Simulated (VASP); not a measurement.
# TaO2 in VASP: further runs

One slab, TaO2, is run at these levels: PBE+D3(BJ); tasks: single point.

Program: VASP 6.6.1. These are calculated values, not measurements. Logs are shortened: lines on timing, memory, paths and dates and some standing lists are left out, and cuts for length are marked.

**1. Starting point**

The cell holds a slab with vacuum, 3 atoms: a = 2.966 Å, b = 2.966 Å, c = 32.000 Å, α = 90.00°, β = 90.00°, γ = 120.00°.

The cell was built by a generator and needn't be a form met in nature.

**2. Single point, PBE+D3(BJ)**

Input file INCAR:

```
SYSTEM = TaO2
PREC = Accurate ; ENCUT = 520
EDIFF = 1E-6 ; ISMEAR = 0
SIGMA = 0.1 ; LREAL = .False.
LASPH = .True. ; NELM = 100
ALGO = Fast ; ISIF = 2
LWAVE = .False. ; LCHARG = .True.
LDIPOL = .True. ; IDIPOL = 3
DIPOL = 0.5 0.5 0.500 ; GGA = PE
IVDW = 12 ; LELF = .True.
LVHAR = .True. ; LVACPOTAV = .True.
NBANDS = 18
```

Input file KPOINTS:

```
Automatic mesh
0
Gamma
  18 18 1
  0 0 0
```

Input file POSCAR:

```
TaO2
1.0
    2.9660000000      0.0000000000      0.0000000000
   -1.4830000000      2.5686313476      0.0000000000
    0.0000000000      0.0000000000     32.0000000000
Ta O
1 2
Direct
    0.0000000000      0.0000000000      0.5000000000
    0.3333333333      0.6666666667      0.5360156250
    0.3333333333      0.6666666667      0.4639843750
```

Potentials or basis: VASP PAW PBE potentials, release 64 (Ta_pv, O).

Run with:

```sh
> cat potpaw_PBE.64/Ta_pv/POTCAR potpaw_PBE.64/O/POTCAR > POTCAR
> mpirun -np 1 vasp_std > vasp.out
```

OUTCAR:

```text
SYSTEM = TaO2
   PREC = Accurate
   ENCUT = 520
   EDIFF = 1E-6
   ISMEAR = 0
   LREAL = .False.
   LASPH = .True.
   NELM = 100
   ISIF = 2
   GGA = PE
   IVDW = 12
 IVDW          = 12

 ion  position               nearest neighbor table
   1  0.000  0.000  0.500-   2 2.06   3 2.06   2 2.06   3 2.06   2 2.06   3 2.06
   2  0.333  0.667  0.536-   1 2.06   1 2.06   1 2.06
   3  0.333  0.667  0.464-   1 2.06   1 2.06   1 2.06

  LATTYP: Found a hexagonal cell.
 ALAT       =     2.9660000000
 C/A-ratio  =    10.7889413351

  Lattice vectors:

 A1 = (   2.9660000000,   0.0000000000,   0.0000000000)
 A2 = (  -1.4830000000,   2.5686313476,   0.0000000000)
 A3 = (   0.0000000000,   0.0000000000,  32.0000000000)

Analysis of symmetry for initial positions (statically):
=====================================================================
 Subroutine PRICEL returns:
 Original cell was already a primitive cell.

 Routine SETGRP: Setting up the symmetry group for a
 hexagonal supercell.

 Subroutine GETGRP returns: Found 12 space group operations
 (whereof 12 operations were pure point group operations)
 out of a pool of 24 trial point group operations.

The static configuration has the point symmetry D_3h.

Analysis of symmetry for dynamics (positions and initial velocities):
=====================================================================
 Subroutine PRICEL returns:
 Original cell was already a primitive cell.

 Routine SETGRP: Setting up the symmetry group for a
 hexagonal supercell.

 Subroutine GETGRP returns: Found 12 space group operations
 (whereof 12 operations were pure point group operations)
 out of a pool of 24 trial point group operations.

The dynamic configuration has the point symmetry D_3h.

 Subroutine INISYM returns: Found 12 space group operations
 (whereof 12 operations are pure point group operations),
 and found     1 'primitive' translations

----------------------------------------------------------------------------------------

                                     Primitive cell

  volume of cell :     243.7939

  direct lattice vectors                    reciprocal lattice vectors
     2.966000000  0.000000000  0.000000000     0.337154417  0.194656193  0.000000000
    -1.483000000  2.568631348  0.000000000     0.000000000  0.389312387  0.000000000
     0.000000000  0.000000000 32.000000000     0.000000000  0.000000000  0.031250000

  length of vectors
     2.966000000  2.966000000 32.000000000     0.389312387  0.389312387  0.031250000

  position of ions in fractional coordinates (direct lattice)
     0.000000000  0.000000000  0.500000000
     0.333333333  0.666666667  0.536015625
     0.333333333  0.666666667  0.463984375

  ion indices of the primitive-cell ions
   primitive index   ion index
                 1           1
                 2           2
                 3           3

----------------------------------------------------------------------------------------

 KPOINTS: Automatic mesh

Automatic generation of k-mesh.
 Grid dimensions read from file:
 generate k-points for:   18   18    1

 Generating k-lattice:

  Cartesian coordinates                     Fractional coordinates (reciprocal lattice)
     0.018730801  0.010814233  0.000000000     0.055555556  0.000000000  0.000000000
     0.000000000  0.021628466  0.000000000     0.000000000  0.055555556  0.000000000
     0.000000000  0.000000000  0.031250000     0.000000000  0.000000000  1.000000000

  Length of vectors
     0.021628466  0.021628466  0.031250000

  Shift w.r.t. Gamma in fractional coordinates (k-lattice)
     0.000000000  0.000000000  0.000000000

 Subroutine IBZKPT returns following result:
 ===========================================

 Found     37 irreducible k-points:

 Following reciprocal coordinates:
            Coordinates               Weight
  0.000000  0.000000  0.000000      1.000000
  0.055556 -0.000000  0.000000      6.000000
  0.111111 -0.000000  0.000000      6.000000
  0.166667 -0.000000  0.000000      6.000000
  0.222222 -0.000000  0.000000      6.000000
  0.277778 -0.000000  0.000000      6.000000
[... 16 lines left out ...]
  0.333333  0.111111  0.000000     12.000000
  0.388889  0.111111  0.000000     12.000000
 [... further k-points ...]
   k-points           NKPTS =     37   k-points in BZ     NKDIM =     37   number of bands    NBANDS=     18
   number of dos      NEDOS =    301   number of ions     NIONS =      3
   total plane-waves  NPLWV = 138240
   dimension x,y,z NGX =    24 NGY =   24 NGZ =  240
   dimension x,y,z NGXF=    48 NGYF=   48 NGZF=  480
   ions per type =               1   2
   NGX,Y,Z   is equivalent  to a cutoff of  13.45, 13.45, 12.47 a.u.
   NGXF,Y,Z  is equivalent  to a cutoff of  26.90, 26.90, 24.94 a.u.
 SYSTEM =  TaO2
   PREC   = accura    normal or accurate (medium, high low for compatibility)
   ISTART =      0    job   : 0-new  1-cont  2-samecut
   ICHARG =      2    charge: 1-file 2-atom 10-const
   ISPIN  =      1    spin polarized calculation?
   LNONCOLLINEAR =      F non collinear calculations
   LSORBIT =      F    spin-orbit coupling
   LASPH  =      T    aspherical Exc in radial PAW
   ENCUT  =  520.0 eV  38.22 Ry    6.18 a.u.   5.51  5.51 59.50*2*pi/ulx,y,z
   NELM   =    100;   NELMIN=  2; NELMDL= -5     # of ELM steps
   EDIFF  = 0.1E-05   stopping-criterion for ELM
   LREAL  =      F    real-space projection
   EDIFFG = 0.1E-04   stopping-criterion for IOM
   NSW    =      0    number of steps for IOM
   IBRION =     -1    ionic relax: 0-MD 1-quasi-New 2-CG
   NFREE  =      0    steps in history (QN), initial steepest desc. (CG)
   ISIF   =      2    stress and relaxation
   ISYM   =      2    0-nonsym 1-usesym 2-fastsym
   POTIM  = 0.5000    time-step for ionic-motion
   TEBEG  =    0.0;   TEEND  =   0.0 temperature during run
   PSTRESS=    0.0 pullay stress
   NELECT =      23.0000    total number of electrons
   NUPDOWN=      -1.0000    fix difference up-down
   EMIN   =  10.00;   EMAX   =-10.00  energy-range for DOS
   EFERMI =   0.00;   METHOD = LEGACY
   ISMEAR =     0;   SIGMA  =   0.10  broadening in eV -4-tet -1-fermi 0-gaus
   EFERMI_NEDOS =   21; number of points for ismear=-14 and -15
   IALGO  =     68    algorithm
   IMIX   =      4    mixing-type and parameters
     AMIX     =   0.40;   BMIX     =  1.00
     AMIX_MAG =   1.60;   BMIX_MAG =  1.00
  volume/ion in A,a.u.               =      81.26       548.40
  Fermi-wavevector in a.u.,A,eV,Ry     =   0.745263  1.408344  7.556915  0.555418
  Thomas-Fermi vector in A             =   1.840809
   LORBIT       =      0    0 simple, 1 ext, 2 COOP (PROOUT), +10 PAW based schemes
   GGA     = PE    functional components
   LHFCALC =     F    Hartree Fock is set to
   AEXX    =    0.0000 exact exchange contribution
   IVDW    =    12    specifies the selected vdW correction
   LEPSILON=     F    determine dielectric tensor
   LRPA    =     F    only Hartree local field effects (RPA)
 non-spin polarized calculation
 RMM-DIIS sequential band-by-band and
 Gauss-broadening in eV      SIGMA  =   0.10
  energy-cutoff  :      520.00
  volume of cell :      243.79
 maximum number of plane-waves:      6695
 NGX is ok and might be reduce to    24
   NGX = 11   NGY = 11   NGZ =119

 dipolmoment           0.000000      0.000000      0.000000 electrons x Angstroem

 number of electron      23.0000002 magnetization

 dipolmoment           0.000000      0.000000     -0.000000 electrons x Angstroem

 Free energy of the ion-electron system (eV)
  ---------------------------------------------------
  ext. energy  EPLUGINS =         0.00000000
  ---------------------------------------------------
  free energy    TOTEN  =       -28.60326632 eV

  energy without entropy =      -28.58905097  energy(sigma->0) =      -28.59615864

 E-fermi :  -5.1208     XC(G=0):  -1.9706

 val. band max:       -5.1516573037   @ k =   0.3889   0.1111   0.0000
 cond. band min:      -5.1114838722   @ k =   0.3333   0.0000   0.0000
 fundamental gap:      0.0401734314
 Fermi energy:        -5.1208404546

 k-point     1 :       0.0000    0.0000    0.0000
  band No.  band energies     occupation
      1     -40.3919      2.00000
      2     -39.7749      2.00000
      3     -39.7749      2.00000
      4     -25.2435      2.00000
      5     -22.9586      2.00000
      6     -11.9582      2.00000
[... 10 lines left out ...]
     17       1.1191      0.00000
     18       1.3012      0.00000

 k-point     2 :       0.0556   -0.0000    0.0000
  band No.  band energies     occupation
      1     -40.3846      2.00000
      2     -39.8101      2.00000
      3     -39.7817      2.00000
      4     -25.1958      2.00000
      5     -22.9773      2.00000
      6     -11.8977      2.00000
[... 10 lines left out ...]
     17      -0.4622      0.00000
     18       1.2451      0.00000

 k-point     3 :       0.1111   -0.0000    0.0000
  band No.  band energies     occupation
      1     -40.3636      2.00000
      2     -39.9104      2.00000
      3     -39.8014      2.00000
      4     -25.0607      2.00000
      5     -23.0314      2.00000
      6     -11.7336      2.00000
[... 10 lines left out ...]
     17      -0.2233      0.00000
     18       1.5738      0.00000

 k-point     4 :       0.1667   -0.0000    0.0000
  band No.  band energies     occupation
      1     -40.3313      2.00000
      2     -40.0604      2.00000
      3     -39.8314      2.00000
      4     -24.8598      2.00000
      5     -23.1143      2.00000
      6     -11.5651      2.00000
[... 10 lines left out ...]
     17       1.7460      0.00000
     18       1.9384      0.00000

 k-point     5 :       0.2222   -0.0000    0.0000
  band No.  band energies     occupation
      1     -40.2913      2.00000
      2     -40.2388      2.00000
      3     -39.8679      2.00000
      4     -24.6234      2.00000
      5     -23.2161      2.00000
      6     -11.6453      2.00000
[... 10 lines left out ...]
     17       2.2864      0.00000
     18       2.5550      0.00000

 k-point     6 :       0.2778   -0.0000    0.0000
  band No.  band energies     occupation
      1     -40.4225      2.00000
      2     -40.2483      2.00000
      3     -39.9064      2.00000
      4     -24.3839      2.00000
      5     -23.3247      2.00000
      6     -11.8416      2.00000
[... 10 lines left out ...]
     17       2.8841      0.00000
     18       3.2063      0.00000

 k-point     7 :       0.3333    0.0000    0.0000
  band No.  band energies     occupation
      1     -40.5898      2.00000
      2     -40.2075      2.00000
      3     -39.9423      2.00000
      4     -24.1703      2.00000
      5     -23.4271      2.00000
      6     -11.9809      2.00000
[... 10 lines left out ...]
     17       2.8223      0.00000
     18       3.5975      0.00000

 k-point     8 :       0.3889   -0.0000    0.0000
  band No.  band energies     occupation
      1     -40.7227      2.00000
      2     -40.1739      2.00000
      3     -39.9715      2.00000
      4     -24.0045      2.00000
      5     -23.5106      2.00000
      6     -12.0408      2.00000
[... 10 lines left out ...]
     17       3.8873      0.00000
     18       4.3882      0.00000
[... 229 lines left out ...]
     17       2.0195      0.00000
     18       2.2340      0.00000

 k-point    20 :       0.1667    0.1111    0.0000
  band No.  band energies     occupation
      1     -40.2839      2.00000
      2     -40.2756      2.00000
      3     -39.9069      2.00000
      4     -24.5300      2.00000
      5     -23.2543      2.00000
      6     -11.5450      2.00000
[... 10 lines left out ...]
     17       2.4035      0.00000
     18       2.7122      0.00000

 k-point    21 :       0.2222    0.1111    0.0000
  band No.  band energies     occupation
      1     -40.4421      2.00000
      2     -40.2351      2.00000
      3     -39.9574      2.00000
      4     -24.3048      2.00000
      5     -23.3548      2.00000
      6     -11.7085      2.00000
[... 10 lines left out ...]
     17       2.0982      0.00000
     18       3.0996      0.00000

 k-point    22 :       0.2778    0.1111    0.0000
  band No.  band energies     occupation
      1     -40.5864      2.00000
      2     -40.1966      2.00000
      3     -40.0048      2.00000
      4     -24.1021      2.00000
      5     -23.4489      2.00000
      6     -11.8043      2.00000
[... 10 lines left out ...]
     17       3.1520      0.00000
     18       3.8083      0.00000

 k-point    23 :       0.3333    0.1111    0.0000
  band No.  band energies     occupation
      1     -40.7014      2.00000
      2     -40.1651      2.00000
      3     -40.0432      2.00000
      4     -23.9436      2.00000
      5     -23.5253      2.00000
      6     -11.8257      2.00000
[... 10 lines left out ...]
     17       4.2060      0.00000
     18       4.5763      0.00000

 k-point    24 :       0.3889    0.1111    0.0000
  band No.  band energies     occupation
      1     -40.7751      2.00000
      2     -40.1443      2.00000
      3     -40.0682      2.00000
      4     -23.8435      2.00000
      5     -23.5751      2.00000
      6     -11.8041      2.00000
[... 10 lines left out ...]
     17       5.2635      0.00000
     18       5.4035      0.00000

 [... further k-points ...]

------------------------ aborting loop because EDIFF is reached ----------------------------------------

 vacuum level on the upper side and lower side of the slab       (xc-potential included)        -0.095        -0.095

 Edisp (eV)   -0.42630

 E8    (eV) :    -0.1929

  FORCE on cell =-STRESS in cart. coord.  units (eV):
  Direction    XX          YY          ZZ          XY          YZ          ZX
  --------------------------------------------------------------------------------------
  -------------------------------------------------------------------------------------
  Total       0.92774     0.92774     2.19342     0.00000     0.00000     0.00000
  in kB       6.09696     6.09696    14.41481     0.00000     0.00000     0.00000
  external pressure =        8.87 kB  Pullay stress =        0.00 kB

 VOLUME and BASIS-vectors are now :
 -----------------------------------------------------------------------------
  energy-cutoff  :      520.00
  volume of cell :      243.79
      direct lattice vectors                 reciprocal lattice vectors
     2.966000000  0.000000000  0.000000000     0.337154417  0.194656193  0.000000000
    -1.483000000  2.568631348  0.000000000     0.000000000  0.389312387  0.000000000
     0.000000000  0.000000000 32.000000000     0.000000000  0.000000000  0.031250000

 POSITION                                       TOTAL-FORCE (eV/Angst)
 -----------------------------------------------------------------------------------
      0.00000      0.00000     16.00000        -0.000000     -0.000000      0.000000
     -0.00000      1.71242     17.15250         0.000000      0.000000      0.975368
     -0.00000      1.71242     14.84750         0.000000      0.000000     -0.975368
 -----------------------------------------------------------------------------------
    total drift:                                0.000000     -0.000000     -0.000000

  FREE ENERGIE OF THE ION-ELECTRON SYSTEM (eV)
  ---------------------------------------------------
  free  energy   TOTEN  =       -29.0295615156 eV

  energy  without entropy=      -29.0153461601  energy(sigma->0) =      -29.02245384

 vacuum level on the upper side and lower side of the slab         1.556         1.556
```

It took 2.3 min on 1 thread of Intel Xeon Platinum 8559C (Emerald Rapids), shared host; peak memory 0.46 GiB.

Results:

- Free energy: -29.0296 eV
- Largest force: 0.975 eV/Å
- Band gap on the k mesh: none (metal or under the smearing width)
- Dispersion energy per atom: -0.142 eV
- Work function of the upper face: 6.68 eV
- Work function of the lower face: 6.68 eV

Forces in eV/Å, atoms in the order of the input:
```
Ta   0.000  0.000  0.000
O    0.000  0.000  0.975
O    0.000  0.000 -0.975
```

Caveat: an odd number of electrons without spin polarisation forces a metal; a magnetic or distorted state may lie lower. Spin-orbit coupling is left out, which matters for the levels of Ta.

**3. Single point, PBE+D3(BJ)**

This run uses another cell than the first one, of 74.93 Å³/atom, 0.922 times its volume.

Input file INCAR:

```
  PREC = Accurate
  ENCUT = 520
  EDIFF = 1E-6
  ISMEAR = 0
  SIGMA = 0.1
  LREAL = F
  LASPH = T
  NELM = 100
  ALGO = Fast
  ISIF = 2
  LWAVE = F
  LCHARG = F
  LDIPOL = T
  IDIPOL = 3
  DIPOL = 0.5 0.5 0.500
  GGA = PE
  IVDW = 12
  NBANDS = 18
```

Input file KPOINTS:

```
Automatic mesh
0
Gamma
  18 18 1
```

Input file POSCAR:

```
TaO2
1.0
    2.8480000000      0.0000000000      0.0000000000
   -1.4240000000      2.4664403500      0.0000000000
    0.0000000000      0.0000000000     32.0000000000
Ta O
1 2
Direct
    0.0000000000      0.0000000000      0.5000000000
    0.3333333333      0.6666666667      0.5369687500
    0.3333333333      0.6666666667      0.4630312500
```

Potentials or basis: VASP PAW PBE potentials, release 64 (Ta_pv, O).

Run with:

```sh
> cat potpaw_PBE.64/Ta_pv/POTCAR potpaw_PBE.64/O/POTCAR > POTCAR
> mpirun -np 1 vasp_std > vasp.out
```

Wall time 2.6 min (1 thread of Intel Xeon Platinum 8559C (Emerald Rapids), shared host); peak memory 0.45 GiB.

The run converged. Its results:

```
Free energy                : -28.7622 eV
Largest force              : 1.170 eV/Å
Band gap on the k mesh     : none (metal or under the smearing width)
Dispersion energy per atom : -0.155 eV
```

Forces on the atoms (eV/Å):
```
Ta   0.000  0.000  0.000
O    0.000  0.000  1.170
O    0.000  0.000 -1.170
```

Levels at points of the mesh, in eV from the Fermi level:
```tsv
k point	band 8	band 9	band 10	band 11	band 12	band 13	band 14	band 15
(0.00, 0.00, 0.00)	-5.08	-3.64	-3.64	-2.54	1.85	4.12	4.12	4.32
(0.50, 0.00, 0.00)	-5.15	-5.06	-3.16	-2.42	0.29	5.44	5.80	6.35
```

Caveat: an odd number of electrons without spin polarisation forces a metal; a magnetic or distorted state may lie lower. Spin-orbit coupling is left out, which matters for the levels of Ta.
